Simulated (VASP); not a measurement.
All values below come from HSE06 screened hybrid, VASP's PBE PAW potentials (set 64) (plane waves; VASP).

VASP input:

File POSCAR:
```
CrC31Si31
1
    8.7583314357     0.0000000000     0.0000000000
    0.0000000000     8.7583314357     0.0000000000
    0.0000000000     0.0000000000     8.7583314357
Si C Cr
31 31 1
Direct
  0.4991728751   0.0009827145   0.0006468960
  0.7488871237   0.2511363664   0.9989227187
  0.7488755321   0.9993020872   0.2506998073
  0.0002006545   0.9999431852   0.9994639484
  0.2484605980   0.2493924104   0.9985167992
  0.5001316757   0.4999326318   0.9965747046
  0.7506490112   0.7515801652   0.9985190587
  0.2484882605   0.9989307180   0.2489861240
  0.4932880527   0.2472815995   0.2469908071
  0.7532993938   0.5070136866   0.2463650146
  0.5001160157   0.9969758553   0.4995719789
  0.7531784776   0.2468663434   0.5065611745
  0.7506309513   0.9989310960   0.7512127637
  0.9991862144   0.5009965457   0.0005183004
  0.2492536069   0.7507648043   0.9991496079
  0.0008507238   0.2511042663   0.2507145172
  0.2497138251   0.5006168069   0.2503410806
  0.4994655839   0.7503162283   0.2503944182
  0.9991467385   0.0008909831   0.5005404310
  0.2496234158   0.2507094475   0.5002861972
  0.7492557649   0.7502558232   0.5001812930
  0.2493177380   0.9995330313   0.7503670045
  0.4994352990   0.2507579875   0.7500000213
  0.7492926824   0.5006257722   0.7499279239
  0.0011965915   0.7515839882   0.2488749819
  0.0031045602   0.4999252420   0.4995484773
  0.2499585175   0.7500369207   0.5004491887
  0.0011961619   0.2493586582   0.7512194886
  0.2498822939   0.5008916516   0.7497125280
  0.4992590454   0.7499279169   0.7496862137
  0.0003993736   0.7507388390   0.7503418003
  0.6248249290   0.1273785584   0.1269592856
  0.8729182077   0.3751198836   0.1267634590
  0.8728823386   0.1272336254   0.3747562722
  0.1242649036   0.1254538557   0.1250964282
  0.3755508587   0.3766402347   0.1230422897
  0.6233200577   0.6244720521   0.1230632633
  0.8745673967   0.8759368477   0.1250098026
  0.3755457369   0.1233895833   0.3763818192
  0.8766328620   0.6244698388   0.3762130985
  0.6232840832   0.1234623617   0.6241202036
  0.8766976614   0.3766585326   0.6241129230
  0.8745474754   0.1255103616   0.8754696756
  0.1241679188   0.6255984572   0.1243647128
  0.3744853338   0.8759280084   0.1243954646
  0.1257079924   0.3745789492   0.3742317275
  0.3703525524   0.6296062872   0.3703193681
  0.6254641144   0.8744164679   0.3741803038
  0.1240981886   0.1247289100   0.6252024082
  0.3702618328   0.3706754951   0.6293892884
  0.6293532623   0.6294658439   0.6291182175
  0.8751773599   0.8759823520   0.6251052688
  0.3745054923   0.1248100541   0.8755807058
  0.6254314820   0.3746129441   0.8739761090
  0.8751984609   0.6255848691   0.8755728184
  0.1228293852   0.8771787656   0.3757520919
  0.1246686733   0.6257899044   0.6253471375
  0.3743257950   0.8752477155   0.6253813045
  0.1228610022   0.3761636544   0.8768166817
  0.3742996798   0.6257165999   0.8749631872
  0.6238479062   0.8771950270   0.8768466005
  0.1243878084   0.8756575766   0.8751993156
  0.5060074894   0.4935346103   0.4933104984
```

### KPOINTS
```
Automatic mesh
0
gamma
  1 1 1
0 0 0
```

INCAR:
```
! general
SYSTEM  =CrC31Si31
PREC    =Normal
ENCUT   =400
LREAL   =Auto
LASPH   =.TRUE.   ! aspherical one-centre terms
ISYM    =0
NELECT  =261.0

! electronic loop
EDIFF   =1E-5   ! SCF stop (eV)
NELM    =50
NELMIN  =4
ALGO    =Normal   ! blocked Davidson
LMAXMIX =4   ! l cut-off of mixed one-centre charges

! smearing
ISMEAR  =0   ! Gaussian
SIGMA   =0.05

! functional
GGA     =PE
LHFCALC =.TRUE.
AEXX    =0.25
HFSCREEN=0.2
PRECFOCK=Fast

! spin
ISPIN   =2
MAGMOM  =63*0.0159
NUPDOWN =1

! ions
ISIF    =0

! output
LWAVE   =.FALSE.
LCHARG  =.FALSE.
LORBIT  =10
```

POTCAR, in this order: Si C Cr_pv (PBE.64 set). Program: vasp_gam. Read from the step before: WAVECAR.

Output

**OUTCAR**
```
 ion  position               nearest neighbor table
   1  0.499  0.001  0.001-  61 1.88  45 1.89  53 1.89  32 1.91   9 3.05   8 3.09   5 3.09   3 3.10
                             2 3.10  22 3.10  15 3.10  18 3.10  23 3.10   7 3.10  13 3.10  30 3.11
   2  0.749  0.251  0.999-  54 1.88  43 1.89  33 1.90  32 1.90   6 3.08  23 3.09  24 3.09   1 3.10
                            13 3.10  28 3.10  14 3.10   4 3.11  10 3.12   3 3.12   9 3.12  16 3.12
   3  0.749  0.999  0.251-  48 1.88  38 1.90  32 1.90  34 1.90  11 3.08  18 3.09  21 3.09   1 3.10
                             7 3.10  25 3.10  19 3.10   4 3.11  12 3.12   2 3.12   9 3.12  16 3.12
   4  0.000  1.000  0.999-  62 1.88  38 1.90  35 1.90  43 1.90  28 3.08   5 3.08  25 3.08   8 3.08
                            13 3.08   7 3.08  22 3.09  15 3.09  31 3.09  16 3.11   2 3.11   3 3.11
   5  0.248  0.249  0.999-  53 1.89  59 1.89  35 1.89  36 1.92   9 3.06  28 3.06   4 3.08  22 3.08
                             1 3.09  23 3.09  16 3.10  29 3.10  14 3.10   8 3.10   6 3.11  17 3.12
   6  0.500  0.500  0.997-  54 1.89  60 1.89  37 1.89  36 1.89  23 3.07  24 3.07  30 3.08  29 3.08
                             2 3.08  15 3.11   7 3.11   5 3.11  10 3.12   9 3.12  17 3.12  18 3.12
   7  0.751  0.752  0.999-  55 1.89  61 1.89  38 1.90  37 1.92  10 3.05  13 3.06   4 3.08  31 3.08
                            14 3.09  24 3.09   3 3.10  30 3.10   1 3.10  25 3.10   6 3.11  18 3.12
   8  0.248  0.999  0.249-  45 1.89  56 1.89  35 1.89  39 1.92   9 3.05  25 3.06   4 3.08  15 3.08
                             1 3.09  18 3.09  16 3.10  27 3.10  19 3.10   5 3.10  11 3.11  20 3.12
   9  0.493  0.247  0.247-  39 1.88  36 1.88  32 1.88   1 3.05  63 3.05   8 3.05   5 3.06  17 3.08
                            20 3.08  11 3.12   6 3.12   3 3.12   2 3.12
  10  0.753  0.507  0.246-  40 1.88  37 1.88  33 1.88  14 3.05   7 3.05  25 3.05  63 3.06  21 3.08
                            18 3.08   6 3.12  26 3.12   2 3.12  16 3.12
  11  0.500  0.997  0.500-  48 1.89  58 1.89  39 1.89  41 1.89  18 3.07  21 3.07  27 3.08  30 3.08
                             3 3.08  22 3.11  13 3.11   8 3.11   9 3.12  12 3.12  23 3.12  20 3.12
  12  0.753  0.247  0.507-  41 1.88  42 1.88  34 1.88  19 3.05  13 3.05  28 3.05  63 3.06  24 3.08
                            23 3.08  11 3.12  26 3.12   3 3.12  16 3.12
...
```

File OSZICAR:
```
       N       E                     dE             d eps       ncg     rms          rms(c)
DAV:   1    -0.537894286451E+03   -0.53789E+03   -0.10416E+01   680   0.865E+00    0.146E+01
DAV:   2    -0.538043306766E+03   -0.14902E+00   -0.65813E-01   784   0.209E+00    0.106E+01
DAV:   3    -0.538036507475E+03    0.67993E-02   -0.10016E-01   792   0.126E+00    0.642E+00
DAV:   4    -0.538034871174E+03    0.16363E-02   -0.28800E-02   800   0.410E-01    0.372E+00
DAV:   5    -0.538034263572E+03    0.60760E-03   -0.61337E-03   828   0.173E-01    0.217E+00
DAV:   6    -0.538033826532E+03    0.43704E-03   -0.27795E-03   864   0.173E-01    0.125E+00
DAV:   7    -0.538033747055E+03    0.79477E-04   -0.10658E-03   792   0.856E-02    0.714E-01
DAV:   8    -0.538033700554E+03    0.46501E-04   -0.22774E-04   808   0.360E-02    0.420E-01
DAV:   9    -0.538033667417E+03    0.33137E-04   -0.73554E-05   676   0.267E-02    0.247E-01
DAV:  10    -0.538033653232E+03    0.14185E-04   -0.29399E-05   580   0.154E-02    0.143E-01
DAV:  11    -0.538033648187E+03    0.50449E-05   -0.61884E-06   464   0.807E-03
   1 F= -.53803365E+03 E0= -.53803365E+03  d E =-.118120E-19  mag=     1.0000
```

**OUTCAR**
```
------------------------ aborting loop because EDIFF is reached ----------------------------------------
  volume of cell :      671.84
      direct lattice vectors                 reciprocal lattice vectors
     8.758331436  0.000000000  0.000000000     0.114176999  0.000000000  0.000000000
     0.000000000  8.758331436  0.000000000     0.000000000  0.114176999  0.000000000
     0.000000000  0.000000000  8.758331436     0.000000000  0.000000000  0.114176999
  FREE ENERGIE OF THE ION-ELECTRON SYSTEM (eV)
  ---------------------------------------------------
  free  energy   TOTEN  =      -538.0336481872 eV

  energy  without entropy=     -538.0336481872  energy(sigma->0) =     -538.03364819

  exchange ACFDT corr.  =         0.00000000  see jH, gK, PRB 81, 115126

 total charge

# of ion       s       p       d       tot
------------------------------------------
    1        0.711   0.978   0.000   1.689
    2        0.709   0.981   0.000   1.689
    3        0.709   0.981   0.000   1.689
    4        0.707   0.979   0.000   1.686
    5        0.710   0.973   0.000   1.683
    6        0.707   0.982   0.000   1.690
    7        0.710   0.973   0.000   1.683
    8        0.710   0.973   0.000   1.683
    9        0.736   0.924   0.000   1.660
   10        0.737   0.924   0.000   1.661
   11        0.707   0.983   0.000   1.690
   12        0.737   0.924   0.000   1.661
   13        0.710   0.973   0.000   1.683
   14        0.711   0.978   0.000   1.689
   15        0.707   0.979   0.000   1.686
   16        0.709   0.981   0.000   1.689
   17        0.708   0.976   0.000   1.684
   18        0.708   0.976   0.000   1.684
   19        0.711   0.978   0.000   1.689
   20        0.708   0.976   0.000   1.684
   21        0.708   0.976   0.000   1.684
   22        0.707   0.979   0.000   1.686
   23        0.708   0.976   0.000   1.684
   24        0.708   0.976   0.000   1.684
   25        0.710   0.973   0.000   1.683
   26        0.707   0.982   0.000   1.690
   27        0.707   0.975   0.000   1.682
   28        0.710   0.973   0.000   1.683
   29        0.708   0.975   0.000   1.683
   30        0.707   0.975   0.000   1.682
   31        0.707   0.978   0.000   1.686
   32        0.839   1.699   0.000   2.538
   33        0.839   1.700   0.000   2.539
   34        0.839   1.700   0.000   2.539
   35        0.837   1.714   0.000   2.551
   36        0.845   1.692   0.000   2.536
   37        0.844   1.692   0.000   2.536
   38        0.838   1.713   0.000   2.551
   39        0.845   1.692   0.000   2.536
   40        0.844   1.692   0.000   2.536
   41        0.844   1.692   0.000   2.536
   42        0.844   1.692   0.000   2.536
   43        0.838   1.714   0.000   2.551
   44        0.841   1.710   0.000   2.551
   45        0.841   1.709   0.000   2.550
   46        0.834   1.723   0.000   2.557
   47        0.850   1.689   0.000   2.539
   48        0.834   1.723   0.000   2.557
   49        0.841   1.710   0.000   2.551
   50        0.850   1.689   0.000   2.539
   51        0.850   1.689   0.000   2.539
   52        0.841   1.709   0.000   2.550
   53        0.841   1.710   0.000   2.550
   54        0.834   1.724   0.000   2.558
   55        0.841   1.710   0.000   2.551
   56        0.844   1.699   0.000   2.543
   57        0.838   1.717   0.000   2.555
   58        0.839   1.716   0.000   2.555
   59        0.844   1.699   0.000   2.543
   60        0.839   1.716   0.000   2.555
   61        0.844   1.699   0.000   2.543
   62        0.836   1.722   0.000   2.558
   63        0.400   6.295   4.178  10.874
--------------------------------------------------
tot         48.525  89.280   4.178 141.983

 magnetization (x)

# of ion       s       p       d       tot
------------------------------------------
    1        0.000  -0.006   0.000  -0.005
    2       -0.000  -0.008   0.000  -0.008
    3       -0.000  -0.008   0.000  -0.008
    4        0.000  -0.005   0.000  -0.005
    5       -0.001  -0.008   0.000  -0.008
    6        0.000  -0.005   0.000  -0.005
    7       -0.001  -0.007   0.000  -0.008
    8       -0.001  -0.008   0.000  -0.008
    9       -0.007  -0.025   0.000  -0.032
   10       -0.006  -0.023   0.000  -0.029
   11        0.000  -0.005   0.000  -0.005
   12       -0.007  -0.023   0.000  -0.030
   13       -0.001  -0.007   0.000  -0.008
   14        0.000  -0.006   0.000  -0.005
   15       -0.000  -0.006   0.000  -0.006
   16       -0.000  -0.008   0.000  -0.008
   17        0.004   0.002   0.000   0.006
   18        0.004   0.002   0.000   0.006
   19        0.000  -0.006   0.000  -0.005
   20        0.004   0.002   0.000   0.006
   21        0.004   0.002   0.000   0.006
   22       -0.000  -0.006   0.000  -0.006
...
```
(Selected blocks of OUTCAR.)

The cell is charged, with a uniform compensating background. The supercell is sampled at Γ alone, which is coarse: total energies, pressure and levels can be off, energies of defects by several tenths of an eV.

The cell is a supercell with a defect, built from SiC (zinc blende): Cr_Si-vac_C, charge -1. The cell's shape comes from a PBE relaxation. The total moment was held at 1 μB (NUPDOWN = 1), and no other spin was tried in this run. Cr alone carries about 2.8 μB, offset by opposite spin elsewhere in the cell, so a state of higher spin may lie lower: don't take this energy as the ground state's.
